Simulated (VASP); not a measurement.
# ZnAg2SnS4 (I-4) in VASP: band structure with PBEsol

Aim: the band structure of ZnAg2SnS4 with PBEsol.

Program: VASP 6.6.1. These are calculated values, not measurements. Logs are shortened: lines on timing, memory, paths and dates and some standing lists are left out, and cuts for length are marked.

**1. The crystal as given**

The structure is tetragonal, space group I-4 (No. 82). Conventional cell: a = 5.715 Å, b = 5.715 Å, c = 10.913 Å, α = 90.00°, β = 90.00°, γ = 90.00°. Zn (site symmetry -4) is surrounded by 4 S at 2.33 Å. Ag (site symmetry -4) has 4 S at 2.51 Å as nearest neighbours. Ag (site symmetry -4) has 4 S at 2.50 Å as nearest neighbours. Sn (site symmetry -4) has 4 S at 2.43 Å as nearest neighbours. S (site symmetry 1) has 1 Zn at 2.33 Å and 1 Sn at 2.43 Å and 2 Ag at 2.50 to 2.51 Å as nearest neighbours.

The cell was built by a generator and needn't be a form met in nature.

**2. Band structure, PBEsol**

The input, INCAR:

```
PREC     = Accurate       # precision mode
ENCUT    = 520            # plane-wave cutoff, eV
EDIFF    = 1E-6           # SCF threshold, eV
ISMEAR   = 0              # smearing method
SIGMA    = 0.03           # smearing width, eV
LREAL    = F              # projectors in reciprocal space
LASPH    = T              # aspherical terms in the spheres
NELM     = 80             # most SCF steps
ALGO     = Normal         # electronic algorithm
ISIF     = 2              # what is computed and relaxed
LWAVE    = F              # write WAVECAR
LCHARG   = F              # write CHGCAR
LMAXMIX  = 4              # l up to which the mixer works
GGA      = PS             # functional
NBANDS   = 46             # bands
LUSENCCL = F
```

The input, KPOINTS:

```
regular mesh
0
Gamma
  4 4 4
```

The input, POSCAR:

```
ZnAg2SnS4                               
1.0
   -2.8575840058      2.8575840705      5.4566038261
    2.8575840058     -2.8575840705      5.4566038261
    2.8575840705      2.8575840058     -5.4566038261
  Zn              Ag              Sn              S             
     1     2     1     4
Direct
     0.2500000000000000    0.7500000000000000    0.5000000000000000
     0.0000000000000000    0.0000000000000000    0.0000000000000000
     0.7500000000000000    0.2500000000000000    0.5000000000000000
     0.5000000000000000    0.5000000000000000    0.0000000000000000
     0.3721466876026395    0.8603313153721086    0.9740905929268845
     0.1396686846278914    0.1137592775547759    0.5118153722305381
     0.8862407224452241    0.3980560946757550    0.0259094070731155
     0.6019439053242450    0.6278533123973604    0.4881846277694620
```

The input, KPOINTS_OPT:

```
explicit points
8
Reciprocal
 0.0000000000  0.0000000000  0.0000000000 1
 0.0000000000  0.5000000000  0.0000000000 1
 0.2500000000  0.2500000000  0.2500000000 1
-0.3127167855  0.3127167855  0.3127167855 1
 0.3127167855  0.6872832145 -0.3127167855 1
 0.0000000000  0.0000000000  0.5000000000 1
-0.1254335711  0.1254335711  0.5000000000 1
 0.5000000000  0.5000000000 -0.1254335711 1
```

Potentials or basis: VASP PAW PBE potentials, release 64 (Zn, Ag, Sn_d, S).

Command:

```bash
> cat potpaw_PBE.64/Zn/POTCAR potpaw_PBE.64/Ag/POTCAR potpaw_PBE.64/Sn_d/POTCAR potpaw_PBE.64/S/POTCAR > POTCAR
> mpirun -np 1 vasp_std > vasp.out
```

OUTCAR:

```text
PREC = Accurate
   ENCUT = 520
   EDIFF = 1E-6
   ISMEAR = 0
   LREAL = F
   LASPH = T
   NELM = 80
   ISIF = 2
   GGA = PS

 ion  position               nearest neighbor table
   1  0.250  0.750  0.500-   6 2.33   7 2.33   5 2.33   8 2.33
   2  0.000  0.000  0.000-   5 2.51   7 2.51   8 2.51   6 2.51
   3  0.750  0.250  0.500-   6 2.50   7 2.50   5 2.50   8 2.50
   4  0.500  0.500  0.000-   8 2.43   6 2.43   7 2.43   5 2.43
   5  0.372  0.860  0.974-   1 2.33   4 2.43   3 2.50   2 2.51
   6  0.140  0.114  0.512-   1 2.33   4 2.43   3 2.50   2 2.51
   7  0.886  0.398  0.026-   1 2.33   4 2.43   3 2.50   2 2.51
   8  0.602  0.628  0.488-   1 2.33   4 2.43   3 2.50   2 2.51

  LATTYP: Found a body centered tetragonal cell.
 ALAT       =     5.7151680763
 C/A-ratio  =     1.9095164843

  Lattice vectors:

 A1 = (  -2.8575840058,   2.8575840705,   5.4566038261)
 A2 = (   2.8575840058,  -2.8575840705,   5.4566038261)
 A3 = (   2.8575840705,   2.8575840058,  -5.4566038261)

Analysis of symmetry for initial positions (statically):
=====================================================================
 Subroutine PRICEL returns:
 Original cell was already a primitive cell.

 Routine SETGRP: Setting up the symmetry group for a
 body centered tetragonal supercell.

 Subroutine GETGRP returns: Found  4 space group operations
 (whereof  4 operations were pure point group operations)
 out of a pool of 16 trial point group operations.

The static configuration has the point symmetry S_4 .

Analysis of symmetry for dynamics (positions and initial velocities):
=====================================================================
 Subroutine PRICEL returns:
 Original cell was already a primitive cell.

 Routine SETGRP: Setting up the symmetry group for a
 body centered tetragonal supercell.

 Subroutine GETGRP returns: Found  4 space group operations
 (whereof  4 operations were pure point group operations)
 out of a pool of 16 trial point group operations.

The dynamic configuration has the point symmetry S_4 .

 Subroutine INISYM returns: Found  4 space group operations
 (whereof  4 operations are pure point group operations),
 and found     1 'primitive' translations

----------------------------------------------------------------------------------------

                                     Primitive cell

  volume of cell :     178.2298

  direct lattice vectors                    reciprocal lattice vectors
    -2.857584006  2.857584071  5.456603826     0.000000002  0.174972982  0.091632088
     2.857584006 -2.857584071  5.456603826     0.174972982 -0.000000002  0.091632088
     2.857584071  2.857584006 -5.456603826     0.174972984  0.174972980  0.000000000

  length of vectors
     6.790147155  6.790147155  6.790147155     0.197514516  0.197514516  0.247449164

  position of ions in fractional coordinates (direct lattice)
     0.250000000  0.750000000  0.500000000
     0.000000000  0.000000000  0.000000000
     0.750000000  0.250000000  0.500000000
     0.500000000  0.500000000  0.000000000
     0.372146688  0.860331315  0.974090593
     0.139668685  0.113759278  0.511815372
     0.886240722  0.398056095  0.025909407
     0.601943905  0.627853312  0.488184628

  ion indices of the primitive-cell ions
   primitive index   ion index
                 1           1
                 2           2
                 3           3
                 4           4
                 5           5
                 6           6
                 7           7
                 8           8

----------------------------------------------------------------------------------------

 KPOINTS: regular mesh

Automatic generation of k-mesh.
 Grid dimensions read from file:
 generate k-points for:    4    4    4

 Generating k-lattice:

  Cartesian coordinates                     Fractional coordinates (reciprocal lattice)
     0.000000000  0.043743245  0.022908022     0.250000000  0.000000000  0.000000000
     0.043743245 -0.000000000  0.022908022     0.000000000  0.250000000  0.000000000
     0.043743246  0.043743245  0.000000000     0.000000000  0.000000000  0.250000000

  Length of vectors
     0.049378629  0.049378629  0.061862291

  Shift w.r.t. Gamma in fractional coordinates (k-lattice)
     0.000000000  0.000000000  0.000000000

 Subroutine IBZKPT returns following result:
 ===========================================

 Found     14 irreducible k-points:

 Following reciprocal coordinates:
            Coordinates               Weight
  0.000000  0.000000  0.000000      1.000000
  0.250000  0.000000  0.000000      8.000000
  0.500000  0.000000  0.000000      4.000000
  0.250000  0.250000  0.000000      8.000000
  0.500000  0.250000  0.000000      8.000000
  0.500000 -0.250000 -0.250000      8.000000
 -0.250000  0.250000  0.000000      4.000000
  0.500000  0.500000  0.000000      2.000000
  0.250000  0.250000  0.250000      2.000000
 -0.250000  0.250000  0.250000      4.000000
  0.500000  0.500000  0.250000      4.000000
 -0.250000  0.500000  0.250000      8.000000
 -0.250000 -0.250000  0.250000      2.000000
  0.500000  0.500000  0.500000      1.000000
   k-points           NKPTS =     14   k-points in BZ     NKDIM =     14   number of bands    NBANDS=     46
   number of dos      NEDOS =    301   number of ions     NIONS =      8
   total plane-waves  NPLWV = 157464
   dimension x,y,z NGX =    54 NGY =   54 NGZ =   54
   dimension x,y,z NGXF=   108 NGYF=  108 NGZF=  108
   ions per type =               1   2   1   4
   NGX,Y,Z   is equivalent  to a cutoff of  13.22, 13.22, 13.22 a.u.
   NGXF,Y,Z  is equivalent  to a cutoff of  26.44, 26.44, 26.44 a.u.
 SYSTEM =  unknown system
   PREC   = accura    normal or accurate (medium, high low for compatibility)
   ISTART =      0    job   : 0-new  1-cont  2-samecut
   ICHARG =      2    charge: 1-file 2-atom 10-const
   ISPIN  =      1    spin polarized calculation?
   LNONCOLLINEAR =      F non collinear calculations
   LSORBIT =      F    spin-orbit coupling
   LASPH  =      T    aspherical Exc in radial PAW
   ENCUT  =  520.0 eV  38.22 Ry    6.18 a.u.  12.63 12.63 12.63*2*pi/ulx,y,z
   NELM   =     80;   NELMIN=  2; NELMDL= -5     # of ELM steps
   EDIFF  = 0.1E-05   stopping-criterion for ELM
   LREAL  =      F    real-space projection
   EDIFFG = 0.1E-04   stopping-criterion for IOM
   NSW    =      0    number of steps for IOM
   IBRION =     -1    ionic relax: 0-MD 1-quasi-New 2-CG
   NFREE  =      0    steps in history (QN), initial steepest desc. (CG)
   ISIF   =      2    stress and relaxation
   ISYM   =      2    0-nonsym 1-usesym 2-fastsym
   POTIM  = 0.5000    time-step for ionic-motion
   TEBEG  =    0.0;   TEEND  =   0.0 temperature during run
   PSTRESS=    0.0 pullay stress
   NELECT =      72.0000    total number of electrons
   NUPDOWN=      -1.0000    fix difference up-down
   EMIN   =  10.00;   EMAX   =-10.00  energy-range for DOS
   EFERMI =   0.00;   METHOD = LEGACY
   ISMEAR =     0;   SIGMA  =   0.03  broadening in eV -4-tet -1-fermi 0-gaus
   EFERMI_NEDOS =   21; number of points for ismear=-14 and -15
   IALGO  =     38    algorithm
   IMIX   =      4    mixing-type and parameters
     AMIX     =   0.40;   BMIX     =  1.00
     AMIX_MAG =   1.60;   BMIX_MAG =  1.00
  volume/ion in A,a.u.               =      22.28       150.34
  Fermi-wavevector in a.u.,A,eV,Ry     =   1.210205  2.286955 19.927032  1.464596
  Thomas-Fermi vector in A             =   2.345759
   LORBIT       =      0    0 simple, 1 ext, 2 COOP (PROOUT), +10 PAW based schemes
   GGA     = PS    functional components
   LHFCALC =     F    Hartree Fock is set to
   AEXX    =    0.0000 exact exchange contribution
   IVDW    =     0    specifies the selected vdW correction
   LEPSILON=     F    determine dielectric tensor
   LRPA    =     F    only Hartree local field effects (RPA)
 non-spin polarized calculation
 Gauss-broadening in eV      SIGMA  =   0.03
  energy-cutoff  :      520.00
  volume of cell :      178.23
 maximum number of plane-waves:      4816
 NGX is ok and might be reduce to    54
   NGX = 25   NGY = 25   NGZ = 25

 number of electron      72.0000012 magnetization

 Free energy of the ion-electron system (eV)
  ---------------------------------------------------
  ext. energy  EPLUGINS =         0.00000000
  ---------------------------------------------------
  free energy    TOTEN  =       -33.08559086 eV

  energy without entropy =      -33.08559086  energy(sigma->0) =      -33.08559086

 E-fermi :   4.3425     XC(G=0):  -9.8019

 val. band max:        4.1907051165   @ k =   0.0000   0.0000   0.0000
 cond. band min:       4.5840911610   @ k =   0.0000   0.0000   0.0000
 fundamental gap:      0.3933860445
 Fermi energy:         4.3424933756

 k-point     1 :       0.0000    0.0000    0.0000
  band No.  band energies     occupation
      1     -17.6048      2.00000
      2     -17.6009      2.00000
      3     -17.6009      2.00000
      4     -17.5187      2.00000
      5     -17.5078      2.00000
      6      -9.6492      2.00000
[... 38 lines left out ...]
     45       9.6946      0.00000
     46       9.9631      0.00000

 k-point     2 :       0.2500    0.0000    0.0000
  band No.  band energies     occupation
      1     -17.6049      2.00000
      2     -17.6010      2.00000
      3     -17.6009      2.00000
      4     -17.5186      2.00000
      5     -17.5078      2.00000
      6      -9.4952      2.00000
[... 38 lines left out ...]
     45      10.0405      0.00000
     46      10.2345      0.00000

 k-point     3 :       0.5000    0.0000    0.0000
  band No.  band energies     occupation
      1     -17.6050      2.00000
      2     -17.6011      2.00000
      3     -17.6008      2.00000
      4     -17.5184      2.00000
      5     -17.5077      2.00000
      6      -9.2575      2.00000
[... 38 lines left out ...]
     45      10.1286      0.00000
     46      10.2351      0.00000

 k-point     4 :       0.2500    0.2500    0.0000
  band No.  band energies     occupation
      1     -17.6050      2.00000
      2     -17.6010      2.00000
      3     -17.6009      2.00000
      4     -17.5184      2.00000
      5     -17.5077      2.00000
      6      -9.3144      2.00000
[... 430 lines left out ...]
     45      10.2099      0.00000
     46      10.5178      0.00000

 k-point    13 :      -0.2500   -0.2500    0.2500
  band No.  band energies     occupation
      1     -17.6048      2.00000
      2     -17.6008      2.00000
      3     -17.6008      2.00000
      4     -17.5187      2.00000
      5     -17.5078      2.00000
      6      -9.5029      2.00000
[... 38 lines left out ...]
     45      10.1414      0.00000
     46      10.1414      0.00000

 k-point    14 :       0.5000    0.5000    0.5000
  band No.  band energies     occupation
      1     -17.6049      2.00000
      2     -17.6007      2.00000
      3     -17.6007      2.00000
      4     -17.5187      2.00000
      5     -17.5078      2.00000
      6      -9.2393      2.00000
[... 38 lines left out ...]
     45      10.9679      0.00000
     46      10.9679      0.00000

------------------------ aborting loop because EDIFF is reached ----------------------------------------

  FORCE on cell =-STRESS in cart. coord.  units (eV):
  Direction    XX          YY          ZZ          XY          YZ          ZX
  --------------------------------------------------------------------------------------
  -------------------------------------------------------------------------------------
  Total       -0.0162014     -0.0162014     -0.0397506      0.0000002     -0.0000000      0.0000000
  in kB       -0.1456408     -0.1456408     -0.3573332      0.0000014     -0.0000000      0.0000000
  external PRESSURE =      -0.2162049 kB  Pullay stress =       0.0000000 kB

 VOLUME and BASIS-vectors are now :
 -----------------------------------------------------------------------------
  energy-cutoff  :      520.00
  volume of cell :      178.23
      direct lattice vectors                 reciprocal lattice vectors
    -2.857584006  2.857584071  5.456603826     0.000000002  0.174972982  0.091632088
     2.857584006 -2.857584071  5.456603826     0.174972982 -0.000000002  0.091632088
     2.857584071  2.857584006 -5.456603826     0.174972984  0.174972980  0.000000000

 POSITION                                       TOTAL-FORCE (eV/Angst)
 -----------------------------------------------------------------------------------
      2.85758     -0.00000      2.72830         0.000000      0.000000      0.000000
      0.00000      0.00000      0.00000         0.000000      0.000000      0.000000
      0.00000      2.85758      2.72830         0.000000     -0.000000      0.000000
      0.00000      0.00000      5.45660         0.000000     -0.000000      0.000000
      4.17857      1.38852      1.40992        -0.004716      0.005125      0.001493
      1.38852      1.53659     -1.40992         0.005125      0.004716     -0.001493
     -1.32099      1.46907      6.86652         0.004716     -0.005125      0.001493
      1.46907      1.32099      4.04669        -0.005125     -0.004716     -0.001493
 -----------------------------------------------------------------------------------
    total drift:                               -0.000007     -0.000007     -0.000005

  FREE ENERGIE OF THE ION-ELECTRON SYSTEM (eV)
  ---------------------------------------------------
  free  energy   TOTEN  =       -33.0855908554 eV

  energy  without entropy=      -33.0855908554  energy(sigma->0) =      -33.08559086
```

Wall time 3.1 min (1 × NVIDIA H100 80GB with 1 thread of AMD EPYC 7R13 (Zen 3), shared host); peak memory 1.5 GiB.

Results:

```yaml
Free_energy: -33.0856 eV
Pressure: 0.0 GPa
Largest_force: 0.007 eV/Å
Band_gap_on_the_k_mesh: 0.39 eV, direct
Band_gap_along_the_path: 0.39 eV, direct
```

Forces on the atoms (eV/Å):
```
Zn   0.000  0.000  0.000
Ag   0.000  0.000  0.000
Ag   0.000  0.000  0.000
Sn   0.000  0.000  0.000
S   -0.005  0.005  0.001
S    0.005  0.005 -0.001
S    0.005 -0.005  0.001
S   -0.005 -0.005 -0.001
```

Caveat: the PAW data sets were made with another functional, which shifts forces and pressure a little; spin-orbit coupling is left out, which moves the levels of the heavy elements.
